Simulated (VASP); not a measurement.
# MnO2 (Pyrolusite): structure and properties in VASP, part 6 of 16

Wanted: the relaxed cell of MnO2 (Pyrolusite) and its properties. The start is a cell from a database of measured crystal structures.

VASP 6.6.1, plane waves and PAW; the level of theory is named at each step.

So far, gap on the k-mesh (eV): step 2 (magnetic order: ferromagnetic) 0.127; step 3 (magnetic order: antiferromagnetic within the cell) 0.376.

**6. Magnetic order: antiferromagnetic, q = (1/2, 1/2, 0)**

Level of this step: r2SCAN with rVV10, spin-polarised from an antiferromagnetic start; plane waves and PAW (Mn_pv, O) (VASP).

Next, a pattern with opposite moments, which needs a doubled cell; q is given in the reciprocal vectors of the primitive cell.

The input, INCAR:

```
SYSTEM = MnO2
PREC = Accurate
ENCUT = 520
EDIFF = 1E-06
NELM = 100
ISMEAR = 0
SIGMA = 0.05
LREAL = .FALSE.
ALGO = Normal
METAGGA = R2SCAN
LUSE_VDW = .TRUE.
IVDW_NL = 2
BPARAM = 11.95
CPARAM = 0.0093
LASPH = .TRUE.
NBANDS = 68
ISPIN = 2
MAGMOM = 4 -4 4 -4 0 0 0 0 0 0 0 0
LMAXMIX = 4
LORBIT = 11
LWAVE = .FALSE.
LCHARG = .FALSE.
KPAR = 8
ISIF = 2
```

The input, POSCAR:

```
MnO2
1.0
    8.7966000000      0.0000000000      0.0000000000
    4.3983000000      4.3983000000      0.0000000000
    0.0000000000      0.0000000000      2.8730000000
Mn O
4 8
Direct
    0.0000000000      0.0000000000      0.0000000000
    0.5000000000      0.0000000000      0.0000000000
    0.0000000000      0.5000000000      0.5000000000
    0.5000000000      0.5000000000      0.5000000000
    0.0000000000      0.3051500000      0.0000000000
    0.5000000000      0.3051500000      0.0000000000
    0.6948500000      0.8051500000      0.5000000000
    0.1948500000      0.8051500000      0.5000000000
    0.0000000000      0.6948500000      0.0000000000
    0.5000000000      0.6948500000      0.0000000000
    0.3051500000      0.1948500000      0.5000000000
    0.8051500000      0.1948500000      0.5000000000
```

The input, KPOINTS:

```
Automatic mesh
0
Gamma
5 5 8
0 0 0
```

PAW data sets: Mn_pv and O (PBE family, release 64).

The run is started by

```
mpirun -np 8 vasp_std
```

Log:

```text
[... set-up lines as in an earlier step ...]
 entering main loop
       N       E                     dE             d eps       ncg     rms          rms(c)
Total rVV10 correction in eV:      2.4339645   101.4595388
Total rVV10 correction in eV:      2.4339645   101.4595388
Total rVV10 correction in eV:      2.4339645   101.4595388
Total rVV10 correction in eV:      2.4339645   101.4595388
Total rVV10 correction in eV:      2.4339645   101.4595388
Total rVV10 correction in eV:      2.4339645   101.4595388
Total rVV10 correction in eV:      2.4339645   101.4595388
Total rVV10 correction in eV:      2.4339645   101.4595388
DAV:   1     0.142221296297E+04    0.14222E+04   -0.54069E+04 12568   0.183E+03
DAV:   2     0.473396376479E+01   -0.14175E+04   -0.12894E+04 12832   0.557E+02
DAV:   3    -0.179132891612E+03   -0.18387E+03   -0.17579E+03 13004   0.211E+02
DAV:   4    -0.186490881871E+03   -0.73580E+01   -0.73102E+01 13372   0.413E+01
DAV:   5    -0.186586150819E+03   -0.95269E-01   -0.95132E-01 13604   0.516E+00    0.656E+01
Total rVV10 correction in eV:      2.5021152   101.4595396
Total rVV10 correction in eV:      2.5021152   101.4595396
Total rVV10 correction in eV:      2.5021152   101.4595396
Total rVV10 correction in eV:      2.5021152   101.4595396
Total rVV10 correction in eV:      2.5021152   101.4595396
Total rVV10 correction in eV:      2.5021152   101.4595396
Total rVV10 correction in eV:      2.5021152   101.4595396
Total rVV10 correction in eV:      2.5021152   101.4595396
DAV:   6    -0.134632918916E+03    0.51953E+02   -0.14476E+02 14588   0.107E+02    0.573E+01
Total rVV10 correction in eV:      2.5192841   101.4595400
Total rVV10 correction in eV:      2.5192841   101.4595400
Total rVV10 correction in eV:      2.5192841   101.4595400
Total rVV10 correction in eV:      2.5192841   101.4595400
Total rVV10 correction in eV:      2.5192841   101.4595400
Total rVV10 correction in eV:      2.5192841   101.4595400
Total rVV10 correction in eV:      2.5192841   101.4595400
Total rVV10 correction in eV:      2.5192841   101.4595400
DAV:   7    -0.131451573801E+03    0.31813E+01   -0.92912E+01 12488   0.927E+01    0.282E+01
Total rVV10 correction in eV:      2.5369976   101.4595397
Total rVV10 correction in eV:      2.5369976   101.4595397
Total rVV10 correction in eV:      2.5369976   101.4595397
Total rVV10 correction in eV:      2.5369976   101.4595397
Total rVV10 correction in eV:      2.5369976   101.4595397
Total rVV10 correction in eV:      2.5369976   101.4595397
Total rVV10 correction in eV:      2.5369976   101.4595397
Total rVV10 correction in eV:      2.5369976   101.4595397
DAV:   8    -0.128518025462E+03    0.29335E+01   -0.89249E+00 13436   0.234E+01    0.121E+01
Total rVV10 correction in eV:      2.5646502   101.4595397
Total rVV10 correction in eV:      2.5646502   101.4595397
Total rVV10 correction in eV:      2.5646502   101.4595397
Total rVV10 correction in eV:      2.5646502   101.4595397
Total rVV10 correction in eV:      2.5646502   101.4595397
Total rVV10 correction in eV:      2.5646502   101.4595397
Total rVV10 correction in eV:      2.5646502   101.4595397
Total rVV10 correction in eV:      2.5646502   101.4595397
DAV:   9    -0.128300769211E+03    0.21726E+00   -0.24127E+00 15920   0.156E+01    0.616E+00
Total rVV10 correction in eV:      2.5704807   101.4595397
Total rVV10 correction in eV:      2.5704807   101.4595397
Total rVV10 correction in eV:      2.5704807   101.4595397
Total rVV10 correction in eV:      2.5704807   101.4595397
Total rVV10 correction in eV:      2.5704807   101.4595397
Total rVV10 correction in eV:      2.5704807   101.4595397
Total rVV10 correction in eV:      2.5704807   101.4595397
Total rVV10 correction in eV:      2.5704807   101.4595397
DAV:  10    -0.128403163791E+03   -0.10239E+00   -0.75065E-01 12932   0.511E+00    0.307E+00
Total rVV10 correction in eV:      2.5697402   101.4595397
Total rVV10 correction in eV:      2.5697402   101.4595397
Total rVV10 correction in eV:      2.5697402   101.4595397
Total rVV10 correction in eV:      2.5697402   101.4595397
Total rVV10 correction in eV:      2.5697402   101.4595397
Total rVV10 correction in eV:      2.5697402   101.4595397
Total rVV10 correction in eV:      2.5697402   101.4595397
Total rVV10 correction in eV:      2.5697402   101.4595397
DAV:  11    -0.128374386066E+03    0.28778E-01   -0.90706E-02 14952   0.283E+00    0.163E+00
Total rVV10 correction in eV:      2.5697802   101.4595397
Total rVV10 correction in eV:      2.5697802   101.4595397
Total rVV10 correction in eV:      2.5697802   101.4595397
Total rVV10 correction in eV:      2.5697802   101.4595397
Total rVV10 correction in eV:      2.5697802   101.4595397
Total rVV10 correction in eV:      2.5697802   101.4595397
Total rVV10 correction in eV:      2.5697802   101.4595397
Total rVV10 correction in eV:      2.5697802   101.4595397
DAV:  12    -0.128373119833E+03    0.12662E-02   -0.25341E-02 13656   0.166E+00    0.755E-01
Total rVV10 correction in eV:      2.5698934   101.4595397
Total rVV10 correction in eV:      2.5698934   101.4595397
Total rVV10 correction in eV:      2.5698934   101.4595397
Total rVV10 correction in eV:      2.5698934   101.4595397
Total rVV10 correction in eV:      2.5698934   101.4595397
Total rVV10 correction in eV:      2.5698934   101.4595397
Total rVV10 correction in eV:      2.5698934   101.4595397
Total rVV10 correction in eV:      2.5698934   101.4595397
DAV:  13    -0.128372831200E+03    0.28863E-03   -0.40561E-03 12924   0.715E-01    0.325E-01
Total rVV10 correction in eV:      2.5700280   101.4595397
Total rVV10 correction in eV:      2.5700280   101.4595397
Total rVV10 correction in eV:      2.5700280   101.4595397
Total rVV10 correction in eV:      2.5700280   101.4595397
Total rVV10 correction in eV:      2.5700280   101.4595397
Total rVV10 correction in eV:      2.5700280   101.4595397
Total rVV10 correction in eV:      2.5700280   101.4595397
Total rVV10 correction in eV:      2.5700280   101.4595397
DAV:  14    -0.128372571995E+03    0.25920E-03   -0.87863E-04 13608   0.350E-01    0.133E-01
Total rVV10 correction in eV:      2.5705636   101.4595397
Total rVV10 correction in eV:      2.5705636   101.4595397
Total rVV10 correction in eV:      2.5705636   101.4595397
Total rVV10 correction in eV:      2.5705636   101.4595397
Total rVV10 correction in eV:      2.5705636   101.4595397
Total rVV10 correction in eV:      2.5705636   101.4595397
Total rVV10 correction in eV:      2.5705636   101.4595397
Total rVV10 correction in eV:      2.5705636   101.4595397
DAV:  15    -0.128372637622E+03   -0.65627E-04   -0.57269E-04 12948   0.188E-01    0.636E-02
Total rVV10 correction in eV:      2.5705619   101.4595397
Total rVV10 correction in eV:      2.5705619   101.4595397
Total rVV10 correction in eV:      2.5705619   101.4595397
Total rVV10 correction in eV:      2.5705619   101.4595397
Total rVV10 correction in eV:      2.5705619   101.4595397
Total rVV10 correction in eV:      2.5705619   101.4595397
Total rVV10 correction in eV:      2.5705619   101.4595397
Total rVV10 correction in eV:      2.5705619   101.4595397
DAV:  16    -0.128372674672E+03   -0.37050E-04   -0.75571E-05 12956   0.813E-02    0.251E-02
Total rVV10 correction in eV:      2.5705135   101.4595397
Total rVV10 correction in eV:      2.5705135   101.4595397
Total rVV10 correction in eV:      2.5705135   101.4595397
Total rVV10 correction in eV:      2.5705135   101.4595397
Total rVV10 correction in eV:      2.5705135   101.4595397
Total rVV10 correction in eV:      2.5705135   101.4595397
Total rVV10 correction in eV:      2.5705135   101.4595397
Total rVV10 correction in eV:      2.5705135   101.4595397
DAV:  17    -0.128372652947E+03    0.21725E-04   -0.26316E-05 12908   0.322E-02    0.121E-02
Total rVV10 correction in eV:      2.5704984   101.4595397
Total rVV10 correction in eV:      2.5704984   101.4595397
Total rVV10 correction in eV:      2.5704984   101.4595397
Total rVV10 correction in eV:      2.5704984   101.4595397
Total rVV10 correction in eV:      2.5704984   101.4595397
Total rVV10 correction in eV:      2.5704984   101.4595397
Total rVV10 correction in eV:      2.5704984   101.4595397
Total rVV10 correction in eV:      2.5704984   101.4595397
DAV:  18    -0.128372640453E+03    0.12494E-04   -0.16760E-06  8812   0.141E-02    0.502E-03
Total rVV10 correction in eV:      2.5704906   101.4595397
Total rVV10 correction in eV:      2.5704906   101.4595397
Total rVV10 correction in eV:      2.5704906   101.4595397
Total rVV10 correction in eV:      2.5704906   101.4595397
Total rVV10 correction in eV:      2.5704906   101.4595397
Total rVV10 correction in eV:      2.5704906   101.4595397
Total rVV10 correction in eV:      2.5704906   101.4595397
Total rVV10 correction in eV:      2.5704906   101.4595397
DAV:  19    -0.128372643152E+03   -0.26989E-05   -0.54356E-07  6864   0.549E-03    0.193E-03
Total rVV10 correction in eV:      2.5704880   101.4595397
Total rVV10 correction in eV:      2.5704880   101.4595397
Total rVV10 correction in eV:      2.5704880   101.4595397
Total rVV10 correction in eV:      2.5704880   101.4595397
Total rVV10 correction in eV:      2.5704880   101.4595397
Total rVV10 correction in eV:      2.5704880   101.4595397
Total rVV10 correction in eV:      2.5704880   101.4595397
Total rVV10 correction in eV:      2.5704880   101.4595397
DAV:  20    -0.128372644263E+03   -0.11115E-05   -0.21020E-07  6764   0.304E-03    0.121E-03
Total rVV10 correction in eV:      2.5704870   101.4595397
Total rVV10 correction in eV:      2.5704870   101.4595397
Total rVV10 correction in eV:      2.5704870   101.4595397
Total rVV10 correction in eV:      2.5704870   101.4595397
Total rVV10 correction in eV:      2.5704870   101.4595397
Total rVV10 correction in eV:      2.5704870   101.4595397
Total rVV10 correction in eV:      2.5704870   101.4595397
Total rVV10 correction in eV:      2.5704870   101.4595397
DAV:  21    -0.128372644023E+03    0.23971E-06   -0.44607E-08  6744   0.139E-03
Total rVV10 correction in eV:      2.5704817   101.4595397
Total rVV10 correction in eV:      2.5704817   101.4595397
Total rVV10 correction in eV:      2.5704817   101.4595397
Total rVV10 correction in eV:      2.5704817   101.4595397
Total rVV10 correction in eV:      2.5704817   101.4595397
Total rVV10 correction in eV:      2.5704817   101.4595397
Total rVV10 correction in eV:      2.5704817   101.4595397
Total rVV10 correction in eV:      2.5704817   101.4595397
Total rVV10 correction in eV:      2.5704855   101.4595397
Total rVV10 correction in eV:      2.5704855   101.4595397
Total rVV10 correction in eV:      2.5704855   101.4595397
Total rVV10 correction in eV:      2.5704855   101.4595397
Total rVV10 correction in eV:      2.5704855   101.4595397
Total rVV10 correction in eV:      2.5704855   101.4595397
Total rVV10 correction in eV:      2.5704855   101.4595397
Total rVV10 correction in eV:      2.5704855   101.4595397
   1 F= -.12837264E+03 E0= -.12837264E+03  d E =-.600494E-06  mag=     0.0000
```

Wall time 8 min (8 MPI ranks of Intel Xeon Platinum 8488C (Sapphire Rapids), shared host); peak memory 7.7 GiB; 63 min of CPU time.

From OUTCAR (step 6):

```text
   k-points           NKPTS =     45   k-points in BZ     NKDIM =     45   number of bands    NBANDS=     68

   ENCUT  =  520.0 eV  38.22 Ry    6.18 a.u.  16.36 11.57  5.34*2*pi/ulx,y,z

   NELECT =     100.0000    total number of electrons

 E-fermi :   4.8372

 spin component 1
 k-point     1 :       0.0000    0.0000    0.0000
  band No.  band energies     occupation
    ...
     46       3.5106      1.00000
     47       3.9540      1.00000
     48       3.9796      1.00000
     49       4.4918      1.00000
     50       4.7107      0.99983
     51       4.9614      0.00022
     52       5.8523      0.00000
     53       5.9686      0.00000
     54       6.2504      0.00000
     55       6.2973      0.00000
    ...

 k-point     2 :       0.2000    0.0000    0.0000
  band No.  band energies     occupation
    ...
     46       3.3837      1.00000
     47       3.5395      1.00000
     48       4.1110      1.00000
     49       4.4766      1.00000
     50       4.5913      1.00000
     51       5.4911      0.00000
     52       5.8746      0.00000
     53       6.2382      0.00000
     54       6.2503      0.00000
     55       6.4505      0.00000
    ...

  Total       -1.9560112     -1.9560112     -2.1540787      0.8137525      0.0000000      0.0000000
  in kB      -28.1933445    -28.1933445    -31.0482295     11.7291781      0.0000000      0.0000000
  external PRESSURE =     -29.1449728 kB  Pullay stress =       0.0000000 kB

 POSITION                                       TOTAL-FORCE (eV/Angst)
 -----------------------------------------------------------------------------------
      0.00000      0.00000      0.00000         0.000000     -0.000000     -0.000000
      4.39830      0.00000      0.00000         0.000000     -0.000000     -0.000000
      2.19915      2.19915      1.43650         0.000000     -0.000000     -0.000000
      6.59745      2.19915      1.43650         0.000000     -0.000000     -0.000000
      1.34214      1.34214      0.00000         0.018813      0.018813      0.000000
      5.74044      1.34214      0.00000         0.018813      0.018813     -0.000000
      9.65361      3.54129      1.43650         0.084886     -0.084886     -0.000000
      5.25531      3.54129      1.43650         0.084886     -0.084886     -0.000000
      3.05616      3.05616      0.00000        -0.018813     -0.018813     -0.000000
      7.45446      3.05616      0.00000        -0.018813     -0.018813     -0.000000
      3.54129      0.85701      1.43650        -0.084886      0.084886      0.000000
      7.93959      0.85701      1.43650        -0.084886      0.084886     -0.000000
 -----------------------------------------------------------------------------------
    total drift:                               -0.000000     -0.000000      0.000000

  FREE ENERGIE OF THE ION-ELECTRON SYSTEM (eV)
  ---------------------------------------------------
  free  energy   TOTEN  =      -128.3726440234 eV

  energy  without entropy=     -128.3726434229  energy(sigma->0) =     -128.37264372

 magnetization (x)
# of ion       s       p       d       tot
------------------------------------------
    1        0.014   0.027   2.726   2.767
    2       -0.014  -0.027  -2.726  -2.767
    3        0.012   0.023   2.696   2.731
    4       -0.012  -0.023  -2.696  -2.731
    5        0.001   0.054   0.000   0.055
    6       -0.001  -0.054   0.000  -0.055
    7       -0.001  -0.033   0.000  -0.034
    8        0.001   0.033   0.000   0.034
    9        0.001   0.054   0.000   0.055
   10       -0.001  -0.054   0.000  -0.055
   11       -0.001  -0.033   0.000  -0.034
   12        0.001   0.033   0.000   0.034
--------------------------------------------------
tot          0.000   0.000  -0.000  -0.000

[... 2 parts as in an earlier step ...]

[... 13 further parts left out ...]
```

At this level the cell is under a tension of 2.9 GPa, so at these settings it is away from equilibrium.

Numbers from this step:

```yaml
irreducible_k_points: 45
free_energy_toten: -128.3726 eV
fermi_energy: 4.837 eV
pressure: -2.914 GPa
conduction_bottom_at_k: 0, 0, 0
gap_on_the_k_mesh: 0.2507 eV
least_direct_gap_on_the_k_mesh: 0.2507 eV
```

Spin moment in the PAW sphere by atom:

```csv
atom,spin moment in the PAW sphere (μB)
Mn1,2.77
Mn2,-2.77
Mn3,2.73
Mn4,-2.73
O5,0.06
O6,-0.06
O7,-0.03
O8,0.03
O9,0.06
O10,-0.06
O11,-0.03
O12,0.03
```

Force by atom:

```
atom  x (eV/Å)  y (eV/Å)  z (eV/Å)   size
 Mn1     0.000     0.000     0.000  0.000
 Mn2     0.000     0.000     0.000  0.000
 Mn3     0.000     0.000     0.000  0.000
 Mn4     0.000     0.000     0.000  0.000
  O5     0.019     0.019     0.000  0.027
  O6     0.019     0.019     0.000  0.027
  O7     0.085    -0.085     0.000  0.120
  O8     0.085    -0.085     0.000  0.120
  O9    -0.019    -0.019     0.000  0.027
 O10    -0.019    -0.019     0.000  0.027
 O11    -0.085     0.085     0.000  0.120
 O12    -0.085     0.085     0.000  0.120
```

The energy lies -11.8 meV an atom from the first pattern. The run ends antiferromagnetic with a largest moment of 2.77 μB, and the mesh shows a gap of 0.25 eV.

**7. The orders side by side**

This step: collinear orders at r2SCAN; plane waves and PAW (VASP 6.6.1).

This step runs nothing: it gathers the runs above.

Patterns, by row:

| start | atoms | energy less that of the first (meV/atom) | largest site moment (μB) | end state |
| --- | --- | --- | --- | --- |
| ferromagnetic | 6 | 0 | 2.81 | ferromagnetic |
| antiferromagnetic within the cell | 6 | -17.6 | 2.71 | antiferromagnetic |
| antiferromagnetic, q = (0, 0, 1/2) | 12 | -15.5 | 2.7 | antiferromagnetic |
| antiferromagnetic, q = (1/2, 1/2, 1/2) | 12 | -14.5 | 2.71 | antiferromagnetic |
| antiferromagnetic, q = (1/2, 1/2, 0) | 12 | -11.8 | 2.77 | antiferromagnetic |

The session goes on in the lowest magnetic state found: antiferromagnetic. The next one lies 2.1 meV an atom higher. Differences this small don't decide the order on unrelaxed cells.

(Part 6 of 16 ends here.)

[Lines on the potential files, build, host, timing and source positions are cut from VASP's logs without a mark.]

[Logs are printed without paths, hosts, clocks, repeated set-up lines and the standing remarks that a program may print on its own settings, such as how far it seeks lower states.]

[Hosts, paths, dates, database ids (printed as entryN), source tags and the programs' standing remarks are cut or masked in the printed files.]

[A measured line is paired with the nearest computed mode of its activity, which favours agreement.]

[In band tables of VASP the shares of atoms and orbitals are scaled to a sum of 1 inside the atoms' spheres.]
